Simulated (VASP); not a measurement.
# Na2I2O4F3 (a cell with a defect) in VASP: single point with PBE

Aim: the single point of Na2I2O4F3 (a cell with a defect) with PBE.

Everything below comes from runs of VASP 6.6.1. Logs are shortened: lines on timing, memory, paths and dates and some standing lists are left out, and cuts for length are marked.

## (1) The cell of the first run

The cell holds a defect, 11 atoms: a = 5.054 Å, b = 5.052 Å, c = 7.399 Å, α = 89.99°, β = 90.15°, γ = 92.80°.

## (2) Single point, PBE

Contents of POSCAR:

```
Na2I2O4F3
1.0
    3.4854580000      3.6602470000      0.0067560000
    3.4840430000     -3.6588990000     -0.0005350000
   -0.0066000000     -0.0073680000     -7.3985700000
I Na O F
2 2 4 3
Direct
    0.5249950000      0.4459780000      0.7298100000
    0.4657150000      0.5517810000      0.2701190000
    0.9820010000      0.9952280000      0.9957610000
    0.9902710000      0.9516240000      0.4798930000
    0.6762850000      0.2935790000      0.9106820000
    0.2963360000      0.7144720000      0.4629600000
    0.3404410000      0.6565670000      0.0585590000
    0.6357980000      0.3468490000      0.5173510000
    0.2437230000      0.1481630000      0.7650250000
    0.1888490000      0.2243680000      0.2494710000
    0.8473730000      0.7297250000      0.7451490000
```

Contents of INCAR.step1:

```
SYSTEM = Na2I2O4F3
PREC     = Accurate       ! precision mode
ENCUT    = 520            ! plane-wave cutoff, eV
EDIFF    = 1E-7           ! SCF threshold, eV
ISMEAR   = -1             ! smearing method
SIGMA    = 0.1            ! smearing width, eV
LREAL    = .FALSE.        ! projectors in reciprocal space
LASPH    = .TRUE.         ! aspherical terms in the spheres
NELM     = 100            ! most SCF steps
ALGO     = Normal         ! electronic algorithm
ISIF     = 2              ! what is computed and relaxed
LWAVE    = .FALSE.        ! write WAVECAR
LCHARG   = .TRUE.         ! write CHGCAR
GGA      = PE             ! functional
NBANDS   = 48             ! bands
```

Contents of KPOINTS.step1:

```
Automatic mesh
0
Gamma
  4 4 3
  0 0.5 0.5
```

Contents of INCAR.step2:

```
SYSTEM = Na2I2O4F3
PREC     = Accurate       ! precision mode
ENCUT    = 520            ! plane-wave cutoff, eV
EDIFF    = 1E-7           ! SCF threshold, eV
ISMEAR   = -5             ! smearing method
SIGMA    = 0.1            ! smearing width, eV
LREAL    = .FALSE.        ! projectors in reciprocal space
LASPH    = .TRUE.         ! aspherical terms in the spheres
NELM     = 100            ! most SCF steps
ALGO     = Normal         ! electronic algorithm
ISIF     = 2              ! what is computed and relaxed
LWAVE    = .FALSE.        ! write WAVECAR
LCHARG   = .FALSE.        ! write CHGCAR
GGA      = PE             ! functional
LORBIT   = 11             ! projections on sites
NEDOS    = 1001           ! points of the DOS
ICHARG   = 11             ! starting density
```

Contents of KPOINTS.step2:

```
Automatic mesh
0
G
  6 6 5
  0 0 0
```

Potentials or basis: VASP PAW PBE potentials, release 64 (I, Na_pv, O, F).

Started as:

```
$ cat potpaw_PBE.64/I/POTCAR potpaw_PBE.64/Na_pv/POTCAR potpaw_PBE.64/O/POTCAR potpaw_PBE.64/F/POTCAR > POTCAR
$ cp INCAR.step1 INCAR
$ cp KPOINTS.step1 KPOINTS
$ mpirun -np 1 vasp_std > vasp.out
$ cp INCAR.step2 INCAR
$ cp KPOINTS.step2 KPOINTS
$ mpirun -np 1 vasp_std > vasp.out
```

OUTCAR:

```text
SYSTEM = Na2I2O4F3
   PREC = Accurate
   ENCUT = 520
   EDIFF = 1E-7
   ISMEAR = -5
   LREAL = .FALSE.
   LASPH = .TRUE.
   NELM = 100
   ISIF = 2
   GGA = PE
   LORBIT = 11
   ICHARG = 11

 ion  position               nearest neighbor table
   1  0.525  0.446  0.730-   5 1.74   8 1.75   9 2.04  11 2.12   6 2.69   2 3.46
   2  0.466  0.552  0.270-   7 1.78   6 1.88  10 2.12   8 2.29   1 3.46
   3  0.982  0.995  0.996-   9 2.27   5 2.30
   4  0.990  0.952  0.480-   6 2.01
   5  0.676  0.294  0.911-   1 1.74   3 2.30
   6  0.296  0.714  0.463-   2 1.88   4 2.01   1 2.69
   7  0.340  0.657  0.059-   2 1.78
   8  0.636  0.347  0.517-   1 1.75   2 2.29
   9  0.244  0.148  0.765-   1 2.04   3 2.27
  10  0.189  0.224  0.249-   2 2.12
  11  0.847  0.730  0.745-   1 2.12

  LATTYP: Found a triclinic cell.
 ALAT       =     5.0542923554
 B/A-ratio  =     0.9996129074
 C/A-ratio  =     1.4638204703
 COS(alpha) =     0.0002119395
 COS(beta)  =     0.0026730475
 COS(gamma) =     0.0489110670

  Lattice vectors:

 A1 = (   3.4854580000,   3.6602470000,   0.0067560000)
 A2 = (  -3.4840430000,   3.6588990000,   0.0005350000)
 A3 = (   0.0066000000,   0.0073680000,   7.3985700000)

Analysis of symmetry for initial positions (statically):
=====================================================================
 Subroutine PRICEL returns:
 Original cell was already a primitive cell.

 Routine SETGRP: Setting up the symmetry group for a
 triclinic supercell.

 Subroutine GETGRP returns: Found  1 space group operations
 (whereof  1 operations were pure point group operations)
 out of a pool of  2 trial point group operations.

The static configuration has the point symmetry C_1 .

Analysis of symmetry for dynamics (positions and initial velocities):
=====================================================================
 Subroutine PRICEL returns:
 Original cell was already a primitive cell.

 Routine SETGRP: Setting up the symmetry group for a
 triclinic supercell.

 Subroutine GETGRP returns: Found  1 space group operations
 (whereof  1 operations were pure point group operations)
 out of a pool of  2 trial point group operations.

The dynamic configuration has the point symmetry C_1 .

 Subroutine INISYM returns: Found  1 space group operations
[... 132 lines left out ...]
   ISMEAR =    -5;   SIGMA  =   0.10  broadening in eV -4-tet -1-fermi 0-gaus
   EFERMI_NEDOS =   21; number of points for ismear=-14 and -15
   IALGO  =     38    algorithm
   IMIX   =      4    mixing-type and parameters
     AMIX     =   0.40;   BMIX     =  1.00
     AMIX_MAG =   1.60;   BMIX_MAG =  1.00
  volume/ion in A,a.u.               =      17.15       115.77
  Fermi-wavevector in a.u.,A,eV,Ry     =   1.192860  2.254178 19.359929  1.422915
  Thomas-Fermi vector in A             =   2.328888
   LORBIT       =     11    0 simple, 1 ext, 2 COOP (PROOUT), +10 PAW based schemes
   GGA     = PE    functional components
   LHFCALC =     F    Hartree Fock is set to
   AEXX    =    0.0000 exact exchange contribution
   IVDW    =     0    specifies the selected vdW correction
   LEPSILON=     F    determine dielectric tensor
   LRPA    =     F    only Hartree local field effects (RPA)
 non-spin polarized calculation
 Fermi weights with tetrahedron method with Bloechl corrections
  energy-cutoff  :      520.00
  volume of cell :      188.70
 maximum number of plane-waves:      5111
 NGX is ok and might be reduce to    40

 number of electron      73.0000010 magnetization

 Free energy of the ion-electron system (eV)
  ---------------------------------------------------
  ext. energy  EPLUGINS =         0.00000000
  ---------------------------------------------------
  free energy    TOTEN  =       -42.73265432 eV

  energy without entropy =      -42.73265432  energy(sigma->0) =      -42.73265432

 E-fermi :   2.9643     XC(G=0):  -8.4472

 val. band max:        2.9573221687   @ k =   0.5000  -0.0000   0.2000
 cond. band min:       2.9669306590   @ k =  -0.3333   0.0000   0.2000
 fundamental gap:      0.0096084903
 Fermi energy:         2.9642730843

 k-point     1 :       0.0000    0.0000    0.0000
  band No.  band energies     occupation
      1     -21.7547      2.00000
      2     -21.1263      2.00000
      3     -20.8774      2.00000
      4     -20.3979      2.00000
      5     -20.3840      2.00000
      6     -20.2778      2.00000
[... 1093 lines left out ...]
     42       7.4435      0.00000
     43       7.9101      0.00000

 [... further k-points ...]
[... 5 lines left out ...]
  --------------------------------------------------------------------------------------
  -------------------------------------------------------------------------------------
  Total        3.5547150     10.0152029     10.2459535      0.2401301     -3.2254886      0.2004306
  in kB       30.1811841     85.0337324     86.9929121      2.0388165    -27.3858988      1.7017492
  external PRESSURE =      67.4026095 kB  Pullay stress =       0.0000000 kB

 VOLUME and BASIS-vectors are now :
 -----------------------------------------------------------------------------
  energy-cutoff  :      520.00
  volume of cell :      188.70
      direct lattice vectors                 reciprocal lattice vectors
     3.485458000  3.660247000  0.006756000     0.143456110  0.136600491 -0.000264008
     3.484043000 -3.658899000 -0.000535000     0.143508719 -0.136655714  0.000008072
    -0.006600000 -0.007368000 -7.398570000     0.000120620  0.000134618 -0.135161496

 POSITION                                       TOTAL-FORCE (eV/Angst)
 -----------------------------------------------------------------------------------
      3.37884      0.28445     -5.39624         0.462377     -3.840851     -2.701897
      3.54388     -0.31627     -1.99564         1.966378      1.032921     -0.623650
      6.88357     -0.05441     -7.36111         0.170328      0.269905      0.103668
      6.76388      0.13920     -3.54434         0.152047     -1.485181     -0.430587
      3.37399      1.39448     -6.73333         0.201483      2.421816     -1.305290
      3.51906     -1.53293     -3.42362        -0.296837      1.227174      1.144212
      3.47371     -1.15665     -0.43130        -0.106906     -2.224598      1.547952
      3.42107      1.05428     -3.82355        -0.309634      3.332758      1.219837
      1.36064      0.34434     -5.65852        -0.273298     -0.176955      0.866063
      1.43829     -0.13154     -1.84457        -1.804218     -0.272340     -0.128090
      5.49096      0.42611     -5.50770        -0.161720     -0.284650      0.307780
 -----------------------------------------------------------------------------------
    total drift:                               -0.014140      0.000318     -0.001224

  FREE ENERGIE OF THE ION-ELECTRON SYSTEM (eV)
  ---------------------------------------------------
  free  energy   TOTEN  =       -42.7326543191 eV

  energy  without entropy=      -42.7326543191  energy(sigma->0) =      -42.73265432

 total charge

# of ion       s       p       d       tot
------------------------------------------
    1        1.579   2.164   0.479   4.222
    2        1.557   2.273   0.372   4.202
    3        0.035   5.977   0.000   6.012
    4        0.051   5.991   0.000   6.042
    5        1.595   3.466   0.000   5.061
    6        1.595   3.401   0.000   4.996
    7        1.595   3.424   0.000   5.018
    8        1.602   3.480   0.000   5.082
    9        1.748   4.332   0.000   6.080
   10        1.749   4.318   0.000   6.067
   11        1.745   4.328   0.000   6.073
--------------------------------------------------
tot         14.849  43.153   0.852  58.855
```

OUTCAR.step1:

```text
SYSTEM = Na2I2O4F3
   PREC = Accurate
   ENCUT = 520
   EDIFF = 1E-7
   ISMEAR = -1
   LREAL = .FALSE.
   LASPH = .TRUE.
[... 1482 lines left out ...]
      1.36064      0.34434     -5.65852        -0.272944     -0.176578      0.865061
      1.43829     -0.13154     -1.84457        -1.841358     -0.266961     -0.113563
      5.49096      0.42611     -5.50770        -0.166502     -0.284987      0.308801
 -----------------------------------------------------------------------------------
    total drift:                               -0.000307      0.000358      0.001252

  FREE ENERGIE OF THE ION-ELECTRON SYSTEM (eV)
  ---------------------------------------------------
  free  energy   TOTEN  =       -42.8160129712 eV

  energy  without entropy=      -42.6974129300  energy(sigma->0) =      -42.75671295
```

OSZICAR.step1:

```text
N       E                     dE             d eps       ncg     rms          rms(c)
DAV:   1     0.756519614939E+03    0.75652E+03   -0.35388E+04  2304   0.154E+03
DAV:   2     0.407606603454E+02   -0.71576E+03   -0.68239E+03  2552   0.400E+02
DAV:   3    -0.518972558992E+02   -0.92658E+02   -0.91201E+02  2656   0.157E+02
[... 12 lines left out ...]
DAV:  16    -0.428160117739E+02   -0.27655E-05   -0.62439E-06  2624   0.170E-02    0.837E-03
DAV:  17    -0.428160121638E+02   -0.38996E-06   -0.15245E-06  2816   0.781E-03    0.103E-02
DAV:  18    -0.428160126415E+02   -0.47766E-06   -0.36770E-07  2240   0.414E-03    0.127E-02
DAV:  19    -0.428160129574E+02   -0.31592E-06   -0.21064E-07  1992   0.321E-03    0.133E-03
DAV:  20    -0.428160129712E+02   -0.13786E-07   -0.48136E-08  1672   0.137E-03
   1 F= -.42816013E+02 E0= -.42756713E+02  d E =-.118600E+00
```

Wall time 9.4 min (1 thread of Intel Xeon Platinum 8488C (Sapphire Rapids), shared host); peak memory 0.7 GiB.

What came out:

```
Valence electrons inside the program's atomic spheres : I 4.22, 4.20; Na 6.01, 6.04; O 5.06, 5.00, 5.02, 5.08; F 6.08, 6.07 (each value once)
```

Levels at points of the mesh, in eV from the Fermi level:
| k point | band 33 | band 34 | band 35 | band 36 | band 37 | band 38 | band 39 | band 40 |
| --- | --- | --- | --- | --- | --- | --- | --- | --- |
| (0.00, 0.00, 0.00) | -3.39 | -3.28 | -3.08 | -2.69 | 0.04 | 1.69 | 2.11 | 2.71 |
| (0.50, 0.00, 0.00) | -3.30 | -3.24 | -3.12 | -2.69 | -0.03 | 1.48 | 1.67 | 2.94 |
| (0.00, 0.50, 0.00) | -3.30 | -3.21 | -3.06 | -2.69 | -0.30 | 1.35 | 1.98 | 2.92 |
| (0.50, 0.50, 0.00) | -3.25 | -3.18 | -2.98 | -2.65 | 0.03 | 1.44 | 2.07 | 2.99 |

Caveat: spin-orbit coupling is left out, which moves the levels of the heavy elements; an odd number of electrons without spin polarisation forces a metal; a magnetic or distorted state may lie lower.
